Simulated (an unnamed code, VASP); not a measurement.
## Mg3NbO2 in VASP and in the unnamed code

INCAR

```
ALGO = Normal ; EDIFF = 1E-6
EDIFFG = -0.04 ; ENCUT = 600
GGA = PE ; IBRION = 2
ISIF = 3 ; ISMEAR = 0
LASPH = True ; LCHARG = False
LREAL = False ; LWAVE = False
NELM = 100 ; NSW = 90
PREC = Accurate ; SIGMA = 0.1
```

The input KPOINTS:

```
k-points
0
Gamma
  6 6 4
```

POSCAR

```
Mg3NbO2
1.0
    4.7412716900      0.0000000000      0.0000000000
   -2.3706358500      4.1060617300      0.0000000000
    0.0000000000      0.0000000000      4.2129304000
Mg Nb O
3 1 2
Direct
    0.5197700900      0.4802299100      0.5000000000
    0.5197700900      0.0395401900      0.5000000000
    0.9604598100      0.4802299100      0.5000000000
    0.3333333300      0.6666666700      0.0000000000
    0.3333333300      0.6666666700      0.5000000000
    0.0000000000      0.0000000000      0.0000000000
```

Input for the unnamed code:

```yaml
crystal:
  lattice:
    - [4.74127169, 0.0, 0.0]
    - [-2.37063585, 4.10606173, 0.0]
    - [0.0, 0.0, 4.2129304]
  atoms:
    - { symbol: Mg, position: [0.51977009, 0.48022991, 0.5] }
    - { symbol: Mg, position: [0.51977009, 0.03954019, 0.5] }
    - { symbol: Mg, position: [0.96045981, 0.48022991, 0.5] }
    - { symbol: Nb, position: [0.33333333, 0.66666667, 0.0] }
    - { symbol: O, position: [0.33333333, 0.66666667, 0.5] }
    - { symbol: O, position: [0.0, 0.0, 0.0] }
basis:
  ecutwfc: 420
kpoints:
  mp_grid: { grid: [6, 6, 4] }
hamiltonian:
  xc: pbe
scf:
  occupations: { method: gaussian, width: 0.1 }
  lower_state_search: "off"
output:
  forces: true
  stress: true
  eigenvalues: true
relax:
  adjacent_minimum: "off"
  f_tol: 0.04
  max_steps: 70
  cell: { stress_tol: 0.4 }
```

Alike in both runs: task relaxation of cell and atoms; functional PBE; k mesh 6 × 6 × 4; occupations gaussian, width 0.1 eV; no spin polarisation.

```csv
,VASP,unnamed code
version,VASP 6.6.1,unnamed code
potentials or method,"VASP PAW PBE potentials, release 64 (Mg, Nb_sv, O)","scalar-relativistic, plane waves, PAW"
plane-wave cutoff (eV),600,420
valence electrons in the cell,31,55
```

|  | VASP | unnamed code | unnamed code less VASP |
| --- | --- | --- | --- |
| gap on the k mesh at the Fermi level, each at its own relaxed structure (eV) | none | none | - |
| relaxed volume (Å³/atom) | 22.20 | 23.59 | +1.391 |
| relaxed cell length with the largest relative difference (Å) | 6.179 | 6.403 | +0.2233 |
| energy change over the relaxation (meV/atom) | -1550 | -1562 | -12.3 |

A gap of «none» marks a metal or a gap that the smearing closes. One of these differences is far larger than is usual between the two programs; its cause wasn't traced. The two sets of potentials don't hold the same shells in valence.

Caveats: the k mesh is coarse (spacing up to 0.37 Å⁻¹), so the values aren't converged; the volume moved by over 15 % (VASP); an odd number of electrons without spin polarisation forces a metal; a magnetic or distorted state may lie lower.

Run times:

|  | VASP | unnamed code |
| --- | --- | --- |
| wall time | not given | 86 s |
| run on | 1 core | 1 thread |
| processor | Intel Xeon Platinum 8559C (Emerald Rapids) | Intel Xeon Platinum 8488C (Sapphire Rapids) |
| launch command | `mpirun -np 1 vasp_std > vasp.out` | `dft run input.yaml --threads 1 --pin off --max-ram 2560MiB --backend cpu --events-out ev --progress --plain --runs-dir out` |

Each time is that of a single run on a shared host, so it is rough. The unnamed code's time covers its whole relaxation, of 18 steps. The unnamed code was a development build.
